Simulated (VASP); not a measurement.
OSZICAR of a VASP run on EuO (rock salt):

OSZICAR:
```
       N       E                     dE             d eps       ncg     rms          rms(c)
DAV:   1     0.871455752295E+02    0.87146E+02   -0.63434E+03   834   0.121E+03
DAV:   2    -0.344550708117E+01   -0.90591E+02   -0.82543E+02  1141   0.318E+02
DAV:   3    -0.113010090975E+02   -0.78555E+01   -0.77420E+01  1204   0.947E+01
DAV:   4    -0.114223480176E+02   -0.12134E+00   -0.12102E+00  1251   0.989E+00
DAV:   5    -0.114230907506E+02   -0.74273E-03   -0.74256E-03  1144   0.635E-01    0.169E+01
DAV:   6    -0.970411643788E+01    0.17190E+01   -0.12060E+01  1230   0.291E+01    0.170E+01
DAV:   7    -0.961364086485E+01    0.90476E-01   -0.50685E-01  1177   0.685E+00    0.101E+01
DAV:   8    -0.961899264122E+01   -0.53518E-02   -0.87322E-02  1179   0.387E+00    0.496E-01
DAV:   9    -0.961867083314E+01    0.32181E-03   -0.26794E-03   978   0.493E-01    0.149E-01
DAV:  10    -0.961896395044E+01   -0.29312E-03   -0.72978E-04  1144   0.314E-01    0.869E-02
DAV:  11    -0.961896611073E+01   -0.21603E-05   -0.32396E-05  1206   0.698E-02    0.203E-02
DAV:  12    -0.961896998813E+01   -0.38774E-05   -0.61781E-06   845   0.228E-02    0.135E-03
DAV:  13    -0.961897005881E+01   -0.70674E-07   -0.16378E-07  1066   0.416E-03
   1 F= -.96189701E+01 E0= -.96189701E+01  d E =-.159715E-14
```

Problem. Which electronic solver shows in the log?

Solution. It is blocked Davidson (ALGO = Normal, or the opening steps of other solvers). The INCAR had ALGO = Normal.

Problem. Can the final energy be trusted as converged?

Solution. Self-consistency was reached. It stopped with EDIFF = 1E-7, NELM = 100 (vdW-DF-cx, plane waves, VASP's PBE PAW potentials (set 64)). The 4f electrons are frozen in the core of the lanthanide potential, so 4f levels, which can set the real gap, and their magnetism are missing.

The compound is EuO in the rock salt structure. This cell is one point of a volume scan, at 1.03 of the reference volume.
